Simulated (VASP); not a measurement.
Method: PBE GGA with D3 dispersion (zero damping), VASP's PBE PAW potentials (set 64) (plane waves; VASP).

VASP input:

**INCAR**
```
SYSTEM = MnO2
PREC = Accurate; ENCUT = 520; LREAL = F
LASPH = T; ICHARG = 11
EDIFF = 1E-7; NELM = 100; ALGO = Normal
LMAXMIX = 4
ISMEAR = 0; SIGMA = 0.05
GGA = PE; IVDW = 11
MAGMOM = 2.5 -2.5 -0.0 2*0.0 -0.0
ISPIN = 2
LWAVE = F; LCHARG = F; LORBIT = 11
```

File POSCAR:
```
MnO2
1
    4.4163974131    -0.0000000000     0.0000000000
    0.0000000000     4.4163974131     0.0000000000
    0.0000000000     0.0000000000     2.8695044277
Mn O
2 4
Direct
  0.0000000000   0.0000000000   1.0000000000
  0.5000000000   0.5000000000   0.5000000000
  0.3042097802   0.3042097802   0.0000000000
  0.8042097802   0.1957902198   0.5000000000
  0.1957902198   0.8042097802   0.5000000000
  0.6957902198   0.6957902198   1.0000000000
```

KPOINTS:
```
k-points along high-symmetry lines
8
Line-mode
Reciprocal
  0.000000   0.000000   0.000000 ! GAMMA
  0.500000   0.500000   0.000000 ! Y

  0.500000   0.500000   0.000000 ! Y
  0.500000   0.500000   0.000000 ! C_0

  0.500000  -0.500000   0.000000 ! SIGMA_0
  0.000000   0.000000   0.000000 ! GAMMA

  0.000000   0.000000   0.000000 ! GAMMA
  0.000000   0.000000   0.500000 ! Z

  0.000000   0.000000   0.500000 ! Z
  0.500000  -0.500000   0.500000 ! A_0

  0.500000   0.500000   0.500000 ! E_0
  0.500000   0.500000   0.500000 ! T

  0.500000   0.500000   0.500000 ! T
  0.500000   0.500000   0.000000 ! Y

  0.000000   0.000000   0.000000 ! GAMMA
  0.500000   0.000000   0.000000 ! S

  0.500000   0.000000   0.000000 ! S
  0.500000   0.000000   0.500000 ! R

  0.500000   0.000000   0.500000 ! R
  0.000000   0.000000   0.500000 ! Z

  0.000000   0.000000   0.500000 ! Z
  0.500000   0.500000   0.500000 ! T
```

POTCAR, in this order: Mn_pv O (PBE.64 set). Program: vasp_std. Read from the step before: CHGCAR.

The run wrote:

OUTCAR:
```
 ion  position               nearest neighbor table
   1  0.000  0.000  0.000-   4 1.89   5 1.89   4 1.89   5 1.89   3 1.90   6 1.90
   2  0.500  0.500  0.500-   3 1.89   6 1.89   3 1.89   6 1.89   5 1.90   4 1.90
   3  0.304  0.304  0.000-   2 1.89   2 1.89   1 1.90
   4  0.804  0.196  0.500-   1 1.89   1 1.89   2 1.90
   5  0.196  0.804  0.500-   1 1.89   1 1.89   2 1.90
   6  0.696  0.696  0.000-   2 1.89   2 1.89   1 1.90
  LATTYP: Found a simple tetragonal cell.
 ALAT       =     4.4163974131
 C/A-ratio  =     0.6497387258
 Subroutine PRICEL returns:
 Original cell was already a primitive cell.
 Subroutine GETGRP returns: Found 16 space group operations
The static configuration has the point symmetry D_2h.
 The point group associated with its full space group is D_4h.
The dynamic configuration has the point symmetry D_2h.
The overall configuration has the point symmetry D_2h.
 Subroutine INISYM returns: Found 16 space group operations
   k-points           NKPTS =     88   k-points in BZ     NKDIM =     88   number of bands    NBANDS=     30
   number of dos      NEDOS =    301   number of ions     NIONS =      6
   total plane-waves  NPLWV =  31104
   dimension x,y,z NGX =    36 NGY =   36 NGZ =   24
   dimension x,y,z NGXF=    72 NGYF=   72 NGZF=   48
   ions per type =               2   4
   PREC   = accura    normal or accurate (medium, high low for compatibility)
   ISTART =      0    job   : 0-new  1-cont  2-samecut
   ICHARG =     11    charge: 1-file 2-atom 10-const
   ISPIN  =      2    spin polarized calculation?
   LNONCOLLINEAR =      F non collinear calculations
   LSORBIT =      F    spin-orbit coupling
   INIWAV =      1    electr: 0-lowe 1-rand  2-diag
   ENCUT  =  520.0 eV  38.22 Ry    6.18 a.u.   8.21  8.21  5.34*2*pi/ulx,y,z
   NELM   =    100;   NELMIN=  2; NELMDL= -5     # of ELM steps
   EDIFF  = 0.1E-06   stopping-criterion for ELM
   LREAL  =      F    real-space projection
   NLSPLINE    = F    spline interpolate recip. space projectors
   LMAXMIX     =    4 max onsite mixed and CHGCAR
   VOSKOWN=      0    Vosko Wilk Nusair interpolation
   EDIFFG = 0.1E-05   stopping-criterion for IOM
   NSW    =      0    number of steps for IOM
   NBLOCK =      1;   KBLOCK =      1    inner block; outer block
   IBRION =     -1    ionic relax: 0-MD 1-quasi-New 2-CG
   NFREE  =      0    steps in history (QN), initial steepest desc. (CG)
   ISIF   =      2    stress and relaxation
   ISYM   =      2    0-nonsym 1-usesym 2-fastsym
   TEIN   =    0.0    initial temperature
   TEBEG  =    0.0;   TEEND  =   0.0 temperature during run
   SMASS  =  -3.00    Nose mass-parameter (am)
   PSTRESS=    0.0 pullay stress
   NELECT =      50.0000    total number of electrons
   EFERMI =   0.00;   METHOD = LEGACY
   ISMEAR =     0;   SIGMA  =   0.05  broadening in eV -4-tet -1-fermi 0-gaus
   IALGO  =     38    algorithm
   LDIAG  =      T    sub-space diagonalisation (order eigenvalues)
   IMIX   =      4    mixing-type and parameters
     AMIX     =   0.40;   BMIX     =  1.00
     AMIX_MAG =   1.60;   BMIX_MAG =  1.00
     AMIN     =   0.10
   GGA     = PE    functional components
   VOSKOWN =     0    Vosko Wilk Nusair interpolation
   LHFCALC =     F    Hartree Fock is set to
   LHFONE  =     F    Hartree Fock one center treatment
   AEXX    =    0.0000 exact exchange contribution
   IVDW    =    11    specifies the selected vdW correction
   LEPSILON=     F    determine dielectric tensor
   LRPA    =     F    only Hartree local field effects (RPA)
  energy-cutoff  :      520.00
  volume of cell :       55.97
      direct lattice vectors                 reciprocal lattice vectors
     4.416397413  0.000000000  0.000000000     0.226428898  0.000000000  0.000000000
     0.000000000  4.416397413  0.000000000     0.000000000  0.226428898  0.000000000
     0.000000000  0.000000000  2.869504428     0.000000000  0.000000000  0.348492231
 k-point     1 :   0.0000 0.0000 0.0000  plane waves:    1527
 k-point     2 :   0.0714 0.0714 0.0000  plane waves:    1509
 k-point     3 :   0.1429 0.1429 0.0000  plane waves:    1509
...
```

OSZICAR:
```
       N       E                     dE             d eps       ncg     rms          rms(c)
DAV:   1     0.581944213812E+03    0.58194E+03   -0.29684E+04 10696   0.206E+03
DAV:   2     0.817286336833E+01   -0.57377E+03   -0.54867E+03 11690   0.568E+02
DAV:   3    -0.449660129792E+02   -0.53139E+02   -0.50536E+02 13128   0.168E+02
DAV:   4    -0.472999199609E+02   -0.23339E+01   -0.19942E+01 12426   0.306E+01
DAV:   5    -0.473605655901E+02   -0.60646E-01   -0.59772E-01 11886   0.469E+00
DAV:   6    -0.473618382775E+02   -0.12727E-02   -0.12725E-02 11450   0.713E-01
DAV:   7    -0.473618761795E+02   -0.37902E-04   -0.37902E-04 13014   0.128E-01
DAV:   8    -0.473618773216E+02   -0.11420E-05   -0.11423E-05 11520   0.220E-02
DAV:   9    -0.473618773725E+02   -0.50932E-07   -0.50699E-07  9544   0.458E-03
   1 F= -.48098438E+02 E0= -.48096549E+02  d E =-.377866E-02  mag=     0.0000
```

**OUTCAR**
```



 magnetization (x)

# of ion       s       p       d       tot
------------------------------------------
    1        0.016   0.021   2.391   2.429
    2       -0.016  -0.021  -2.391  -2.429
    3       -0.001   0.006   0.000   0.005
    4        0.001  -0.006   0.000  -0.005
    5        0.001  -0.006   0.000  -0.005
    6       -0.001   0.006   0.000   0.005
--------------------------------------------------
tot          0.000   0.000  -0.000  -0.000
```
(Selected blocks of OUTCAR.)

OUTCAR:
```
 val. band max:        5.1956939996   @ k =   0.0714  -0.0714   0.5000

 cond. band min:       5.2192962842   @ k =   0.1429   0.1429   0.0000



 spin component 1

 k-point     1 :       0.0000    0.0000    0.0000
  band No.  band energies     occupation
      1     -45.3346      1.00000
      2     -45.2424      1.00000
      3     -45.1610      1.00000
      4     -42.5043      1.00000
      5     -42.4579      1.00000
      6     -42.4297      1.00000
      7     -14.5912      1.00000
      8     -12.7501      1.00000
      9     -12.4404      1.00000
     10     -12.3392      1.00000
     11      -2.4476      1.00000
     12      -1.6013      1.00000
     13      -0.9800      1.00000
     14      -0.3555      1.00000
     15       0.0825      1.00000
     16       1.3075      1.00000
     17       1.3859      1.00000
     18       1.8781      1.00000
     19       2.9478      1.00000
     20       3.0003      1.00000
     21       3.6557      1.00000
     22       3.6831      1.00000
     23       4.1527      1.00000
     24       4.2198      1.00000
     25       4.8493      1.00000
     26       5.0559      0.99999
     27       5.6331      0.00000
     28       6.4003      0.00000
     29       7.2292      0.00000
     30       8.4112      0.00000

 k-point     2 :       0.0714    0.0714    0.0000
  band No.  band energies     occupation
      1     -45.3346      1.00000
      2     -45.2425      1.00000
      3     -45.1610      1.00000
      4     -42.5043      1.00000
      5     -42.4580      1.00000
      6     -42.4297      1.00000
      7     -14.5531      1.00000
      8     -12.7882      1.00000
      9     -12.4505      1.00000
     10     -12.3505      1.00000
     11      -2.3927      1.00000
     12      -1.5344      1.00000
     13      -0.9168      1.00000
     14      -0.3584      1.00000
     15       0.1098      1.00000
     16       1.1605      1.00000
     17       1.4081      1.00000
...
```

The density is held fixed in this step, so its total energy and stress have no physical meaning.

The compound is MnO2 in the rutile structure, with collinear antiferromagnetic order. It was relaxed first. At this level it is a metal: band 26 is filled at Γ but empty at Y. The printed band edges are only the highest filled and lowest empty levels among the sampled k-points, so their small difference is not a band gap.
